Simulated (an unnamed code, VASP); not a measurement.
# Cross-check of HfSeS (1T-HfSSe bilayer, AA) between VASP and the unnamed code, part 2 of 2

One calculation is typed for both programs; each brings its own data sets. How far apart do they land? Of the first pair: The structure shown is the start of the unnamed-code relaxation below; VASP solves that cell, so the two are compared at the walk's first step.

VASP 6.6.1 and the unnamed code.

So far: Starting point; the unnamed code: relaxation, PBE with D3(BJ); VASP: single point, PBE with D3(BJ), start cell, pair 1.

**4. Differences**

Known differences besides the potentials themselves: the unnamed code cuts the interaction across the vacuum, VASP repeats the sheet with a dipole correction (LDIPOL); the data sets hold 96 valence electrons in the unnamed code (on its default PAW (the set named soft_2) files) and 44 in VASP; the cutoff is 420 eV in the unnamed code and 400 eV in VASP. Total energies have different zeros and are not compared.

Forces (eV/Å; atoms numbered as in POSCAR):

```
atom       unnamed x, y, z          VASP x, y, z
 Se1   0.000, 0.000, 1.808   0.000, 0.000, 1.851
 Se2   0.000, 0.000, 1.759   0.000, 0.000, 1.803
 Hf3  0.000, 0.000, -0.054  0.000, 0.000, -0.040
 Hf4  0.000, 0.000, -0.107  0.000, 0.000, -0.093
  S5  0.000, 0.000, -1.678  0.000, 0.000, -1.736
  S6  0.000, 0.000, -1.727  0.000, 0.000, -1.785
```

The forces differ by 25 meV/Å r.m.s., which is 2.9 % of the r.m.s. force of 0.846 eV/Å (both taken over all components). Where the cell holds vacuum, a pressure given here is an average over it and none of the material.

**5. The unnamed code: relaxation, PBE with D3(BJ)**

This run makes the geometry at which the two programs are then compared.

The structure compared here is the end of the unnamed-code relaxation.

This is the run of step 2 again, met here at its other cell.

**6. VASP: single point, PBE with D3(BJ), relaxed cell, pair 2**

The same cell, functional, mesh and smearing now go to VASP, with its own data sets.

INCAR

```
SYSTEM = HfSeS
PREC = Accurate
ENCUT = 400
EDIFF = 1E-06
NELM = 120
ISMEAR = -1
SIGMA = 0.05
LREAL = .FALSE.
ALGO = Normal
GGA = PE
IVDW = 12
NBANDS = 28
LASPH = .TRUE.
LORBIT = 11
LWAVE = .FALSE.
LCHARG = .FALSE.
ISIF = 2
LDIPOL = .TRUE.
IDIPOL = 3
DIPOL = 0.5 0.5 0.501
LVHAR = .TRUE.
GGA_COMPAT = .FALSE.
EFERMI = MIDGAP
NELMDL = -8
KPAR = 2
```

POSCAR

```
HfSeS
1.0
    3.6679284319      0.0000000000      0.0000000000
   -1.8339642160      3.1765192013      0.0000000000
    0.0000000000      0.0000000000     50.5742431526
Se Hf S
2 2 2
Direct
    0.6666666667      0.3333333333      0.4110507871
    0.6666666667      0.3333333333      0.5289296693
    0.0000000000      0.0000000000      0.4434227934
    0.0000000000      0.0000000000      0.5612324579
    0.3333333333      0.6666666667      0.4711468937
    0.3333333333      0.6666666667      0.5890163611
```

KPOINTS

```
Automatic mesh
0
Gamma
12 12 1
0 0 0
```

The projector-augmented-wave data sets are Se, Hf_pv and S (PBE family, release 64).

Launch:

```bash
mpirun -np 2 vasp_std
```

Numbers of over 12 decimals in the logs are rounded to 6 here.

The program printed:

```text
[banner, memory and clock lines left out]
running    2 mpi-ranks, on    1 nodes
[...]
LDA part: xc-table for (Slater+PW92), standard interpolation
 [... a notice as in an earlier step ...]

 POSCAR, INCAR and KPOINTS ok, starting setup
[...]
entering main loop
       N       E                     dE             d eps       ncg     rms          rms(c)
DAV:   1     0.268497779110E+03    0.26850E+03   -0.16210E+04  1376   0.928E+02
DAV:   2    -0.759252314306E+01   -0.27609E+03   -0.27012E+03  1532   0.201E+02
DAV:   3    -0.459169257291E+02   -0.38324E+02   -0.38099E+02  1252   0.748E+01
DAV:   4    -0.469736319360E+02   -0.10567E+01   -0.10514E+01  1364   0.151E+01
[...]
DAV:  27    -0.438358255369E+02   -0.61288E-05   -0.12731E-07   620   0.879E-04    0.828E-04
DAV:  28    -0.438358281173E+02   -0.25804E-05   -0.54881E-08   588   0.592E-04    0.259E-04
DAV:  29    -0.438358290072E+02   -0.88990E-06   -0.16526E-08   532   0.324E-04
   1 F= -.45620113E+02 E0= -.45620080E+02  d E =-.663502E-04
```

Hardware: 2 MPI ranks of Intel Xeon Platinum 8488C (Sapphire Rapids), shared host.

From OUTCAR (step 6):

```text
 Edisp (eV)   -1.78428

  Total      -0.41025    -0.41025    -0.36949     0.00000     0.00000     0.00000
  in kB      -1.11548    -1.11548    -1.00464     0.00000     0.00000     0.00000
  external pressure =       -1.08 kB  Pullay stress =        0.00 kB

 POSITION                                       TOTAL-FORCE (eV/Angst)
 -----------------------------------------------------------------------------------
      1.83396      1.05884     20.78858        -0.000000     -0.000000      0.046943
      1.83396      1.05884     26.75022        -0.000000      0.000000      0.045933
      0.00000      0.00000     22.42577         0.000000      0.000000      0.010293
      0.00000      0.00000     28.38391         0.000000      0.000000      0.008874
     -0.00000      2.11768     23.82790        -0.000000     -0.000000     -0.055799
     -0.00000      2.11768     29.78906         0.000000      0.000000     -0.056245
 -----------------------------------------------------------------------------------
    total drift:                               -0.000000     -0.000000      0.000322

  FREE ENERGIE OF THE ION-ELECTRON SYSTEM (eV)
  ---------------------------------------------------
  free  energy   TOTEN  =       -45.6201130894 eV

  energy  without entropy=      -45.6200467392  energy(sigma->0) =      -45.62007991

[... 1 part as in an earlier step ...]

[... 2 further parts left out ...]
[key lines of the parts left out:]
E-fermi :  -3.2170
```

**7. Differences**

What differs besides the data sets and the points named for the pairs above, as far as they apply: the data sets hold 96 valence electrons in the unnamed code (on its default PAW (the set named soft_2) files) and 44 in VASP. Total energies have different zeros and are not compared.

The two programs side by side:

```
              quantity  unnamed  VASP  difference
gap on the k mesh (eV)   0.642  0.653      -0.011
```

Forces (eV/Å; atoms numbered as in POSCAR):

```
atom       unnamed x, y, z          VASP x, y, z
 Se1   0.000, 0.000, 0.001   0.000, 0.000, 0.047
 Se2  0.000, 0.000, -0.001   0.000, 0.000, 0.046
 Hf3   0.000, 0.000, 0.001   0.000, 0.000, 0.010
 Hf4  0.000, 0.000, -0.002   0.000, 0.000, 0.009
  S5   0.000, 0.000, 0.001  0.000, 0.000, -0.056
  S6   0.000, 0.000, 0.000  0.000, 0.000, -0.056
```

The forces differ by 25 meV/Å r.m.s., where the r.m.s. force is 0.001 eV/Å in the unnamed code and 0.024 eV/Å in VASP: the atoms lie near their places of rest in the unnamed code, so a percentage would say little (all taken over all components). A gap on the mesh is an upper bound, since the band edges may lie between its points; neither run holds spin-orbit coupling, which can move the band edges of a compound of Hf. Where the cell holds vacuum, a pressure given here is an average over it and none of the material.

**8. Summary of results**

```yaml
r_m_s_force_difference_single_point_pbe_with_d3_bj_start_cell_pair_1: 2.9 % of the r.m.s. force
r_m_s_force_difference_single_point_pbe_with_d3_bj_relaxed_cell_pair_2: 25 meV/Å
```

In words: The r.m.s. force difference is 25 meV/Å (single point, PBE with D3(BJ), relaxed cell, pair 2), beyond the 12 meV/Å picked in this series as the mark of a large difference. The data sets hold unlike numbers of valence electrons (96 in the unnamed code and 44 in VASP), so part of the differences may come from the potentials. What causes the difference of the single point, PBE with D3(BJ), relaxed cell, pair 2 pair stays open here. How closely two codes agree says nothing of how well the functional describes the real material.

[Lines on the potential files, build, host, timing and source positions are cut from VASP's logs without a mark.]

[Logs are printed without paths, hosts, clocks, repeated set-up lines and the standing remarks that a program may print on its own settings, such as how far it seeks lower states.]

[Hosts, paths, dates, database ids (printed as entryN), source tags and the programs' standing remarks are cut or masked in the printed files.]

[VASP runs that did not converge can be left out without a line of their own.]
